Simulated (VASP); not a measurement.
Method: MS2 meta-GGA, VASP's PBE PAW potentials (set 64) (plane waves; VASP).

A VASP calculation is set up with these files.

### INCAR
```
LCHARG = F
LWAVE = F
ISIF = 2   # forces and stress, cell fixed
LASPH = T   # aspherical one-centre terms
ISMEAR = 0   # Gaussian
LMAXMIX = 4
NELM = 100
LMIXTAU = T
ENCUT = 520   # plane-wave cut-off (eV)
LREAL = F   # projection in real space or not
EDIFF = 1E-7
METAGGA = MS2
SIGMA = 0.05
PREC = Accurate
SYSTEM = SrTe
ALGO = Normal
```

### POSCAR
```
SrTe
1
    0.0000000000     3.2801365311     3.2801365311
    3.2801365311     0.0000000000     3.2801365311
    3.2801365311     3.2801365311     0.0000000000
Sr Te
1 1
Direct
  0.0000000000   0.0000000000   0.0000000000
  0.5000000000   0.5000000000   0.5000000000
```

KPOINTS:
```
Regular mesh
0
gamma
7 7 7
0 0 0
```

POTCAR, in this order: Sr_sv Te (PBE.64 set). Program: vasp_std.

Output

**OUTCAR**
```
 ion  position               nearest neighbor table
   1  0.000  0.000  0.000-   2 3.28   2 3.28   2 3.28   2 3.28   2 3.28   2 3.28
   2  0.500  0.500  0.500-   1 3.28   1 3.28   1 3.28   1 3.28   1 3.28   1 3.28
  LATTYP: Found a face centered cubic cell.
 ALAT       =     6.5602730622
 Subroutine PRICEL returns:
 Original cell was already a primitive cell.
 Subroutine GETGRP returns: Found 48 space group operations
The static configuration has the point symmetry O_h .
The dynamic configuration has the point symmetry O_h .
 Subroutine INISYM returns: Found 48 space group operations
 Subroutine IBZKPT returns following result:
 Found     20 irreducible k-points:

 Following reciprocal coordinates:
            Coordinates               Weight
  0.000000  0.000000  0.000000      1.000000
  0.142857  0.000000  0.000000      8.000000
  0.285714  0.000000  0.000000      8.000000
  0.428571  0.000000  0.000000      8.000000
  0.142857  0.142857  0.000000      6.000000
  0.285714  0.142857  0.000000     24.000000
  0.428571  0.142857  0.000000     24.000000
 -0.428571  0.142857  0.000000     24.000000
 -0.285714  0.142857  0.000000     24.000000
...
```

### OSZICAR
```
       N       E                     dE             d eps       ncg     rms          rms(c)
DAV:   1     0.523368390233E+02    0.52337E+02   -0.66593E+03   480   0.109E+03
DAV:   2    -0.166925511756E+02   -0.69029E+02   -0.65586E+02   572   0.200E+02
DAV:   3    -0.241473041319E+02   -0.74548E+01   -0.67504E+01   880   0.490E+01
DAV:   4    -0.244613470588E+02   -0.31404E+00   -0.31165E+00   600   0.842E+00
DAV:   5    -0.244740538557E+02   -0.12707E-01   -0.12702E-01   732   0.149E+00    0.437E+01
DAV:   6    -0.701800137405E+01    0.17456E+02   -0.22423E+02   532   0.711E+01    0.249E+01
DAV:   7    -0.853709423810E+01   -0.15191E+01   -0.12269E+01   564   0.332E+01    0.239E+01
DAV:   8    -0.824398644653E+01    0.29311E+00   -0.19337E-01   612   0.362E+00    0.232E+01
DAV:   9    -0.989623794039E+01   -0.16523E+01   -0.60589E-01   496   0.112E+01    0.165E+01
DAV:  10    -0.537074265224E+01    0.45255E+01   -0.82110E+00   684   0.312E+01    0.103E+01
DAV:  11    -0.553085194766E+01   -0.16011E+00   -0.27329E-01   648   0.585E+00    0.993E+00
DAV:  12    -0.475631185871E+01    0.77454E+00   -0.12144E+00   552   0.155E+01    0.105E+01
DAV:  13    -0.512650772709E+01   -0.37020E+00   -0.21018E-01   696   0.424E+00    0.106E+01
DAV:  14    -0.479886988659E+01    0.32764E+00   -0.76206E-01   564   0.128E+01    0.975E+00
DAV:  15    -0.366762951874E+01    0.11312E+01   -0.16575E+00   480   0.158E+01    0.128E+01
DAV:  16    -0.399423407589E+01   -0.32660E+00   -0.34342E-01   612   0.682E+00    0.125E+01
DAV:  17    -0.410244801568E+01   -0.10821E+00   -0.36192E-02   744   0.204E+00    0.122E+01
DAV:  18    -0.443893792573E+01   -0.33649E+00   -0.10234E-01   528   0.370E+00    0.931E+00
DAV:  19    -0.451400851440E+01   -0.75071E-01   -0.22392E-02   804   0.208E+00    0.751E+00
DAV:  20    -0.450196653535E+01    0.12042E-01   -0.38192E-03   848   0.463E-01    0.690E+00
DAV:  21    -0.452309141558E+01   -0.21125E-01   -0.13904E-03   704   0.437E-01    0.688E+00
DAV:  22    -0.452163587689E+01    0.14555E-02   -0.58383E-05   592   0.106E-01    0.688E+00
DAV:  23    -0.469208144399E+01   -0.17045E+00   -0.83501E-02   480   0.312E+00    0.680E+00
DAV:  24    -0.468354058586E+01    0.85409E-02   -0.19201E-02   668   0.168E+00    0.434E+00
DAV:  25    -0.467404965836E+01    0.94909E-02   -0.21021E-02   720   0.140E+00    0.317E+00
DAV:  26    -0.465536980450E+01    0.18680E-01   -0.87735E-03   488   0.130E+00    0.156E+00
DAV:  27    -0.469077223431E+01   -0.35402E-01   -0.15903E-02   776   0.154E+00    0.773E-01
DAV:  28    -0.469224885222E+01   -0.14766E-02   -0.13260E-03   848   0.423E-01    0.685E-01
DAV:  29    -0.469848808182E+01   -0.62392E-02   -0.21506E-03   488   0.684E-01    0.422E-01
DAV:  30    -0.469896115830E+01   -0.47308E-03   -0.77341E-04   544   0.325E-01    0.300E-01
DAV:  31    -0.469905968331E+01   -0.98525E-04   -0.30109E-04   516   0.235E-01    0.163E-01
DAV:  32    -0.469924626546E+01   -0.18658E-03   -0.20652E-04   496   0.209E-01    0.124E-01
DAV:  33    -0.469929246741E+01   -0.46202E-04   -0.25010E-05   888   0.462E-02    0.111E-01
DAV:  34    -0.469930021511E+01   -0.77477E-05   -0.15250E-05   528   0.521E-02    0.777E-02
DAV:  35    -0.469931951825E+01   -0.19303E-04   -0.25738E-05   508   0.689E-02    0.472E-02
DAV:  36    -0.469932175286E+01   -0.22346E-05   -0.63405E-06   584   0.351E-02    0.487E-02
DAV:  37    -0.469932131179E+01    0.44107E-06   -0.20113E-06   540   0.175E-02    0.326E-02
DAV:  38    -0.469932205204E+01   -0.74025E-06   -0.71325E-07   592   0.111E-02    0.176E-02
DAV:  39    -0.469932120883E+01    0.84321E-06   -0.16234E-07   432   0.592E-03    0.727E-03
DAV:  40    -0.469932208784E+01   -0.87901E-06   -0.14818E-07   420   0.528E-03    0.293E-03
DAV:  41    -0.469932153409E+01    0.55375E-06   -0.10902E-07   396   0.388E-03    0.167E-03
DAV:  42    -0.469932196749E+01   -0.43341E-06   -0.42801E-08   300   0.265E-03    0.172E-03
DAV:  43    -0.469932179069E+01    0.17680E-06   -0.20691E-08   288   0.128E-03    0.147E-03
DAV:  44    -0.469932178948E+01    0.12096E-08   -0.13132E-08   276   0.125E-03
   1 F= -.46993218E+01 E0= -.46993218E+01  d E =-.107901E-12
```

File OUTCAR:
```
------------------------ aborting loop because EDIFF is reached ----------------------------------------
  FORCE on cell =-STRESS in cart. coord.  units (eV):
  Direction    XX          YY          ZZ          XY          YZ          ZX
  --------------------------------------------------------------------------------------
  Total        1.0710296      1.0710296      1.0710296      0.0000000      0.0000000      0.0000000
  in kB       24.3111936     24.3111936     24.3111936      0.0000000      0.0000000      0.0000000
  external PRESSURE =      24.3111936 kB  Pullay stress =       0.0000000 kB
  volume of cell :       70.58
      direct lattice vectors                 reciprocal lattice vectors
     0.000000000  3.280136531  3.280136531    -0.152432679  0.152432679  0.152432679
     3.280136531  0.000000000  3.280136531     0.152432679 -0.152432679  0.152432679
     3.280136531  3.280136531  0.000000000     0.152432679  0.152432679 -0.152432679
 POSITION                                       TOTAL-FORCE (eV/Angst)
 -----------------------------------------------------------------------------------
      0.00000      0.00000      0.00000        -0.000000     -0.000000      0.000000
      3.28014      3.28014      3.28014         0.000000      0.000000     -0.000000
 -----------------------------------------------------------------------------------
    total drift:                               -0.000000      0.000000      0.000000
  FREE ENERGIE OF THE ION-ELECTRON SYSTEM (eV)
  ---------------------------------------------------
  free  energy   TOTEN  =        -4.6993217895 eV

  energy  without entropy=       -4.6993217895  energy(sigma->0) =       -4.69932179
```
(Selected blocks of OUTCAR.)

The compound is SrTe in the rock salt structure. This cell is one point of a volume scan, at 0.94 of the reference volume.
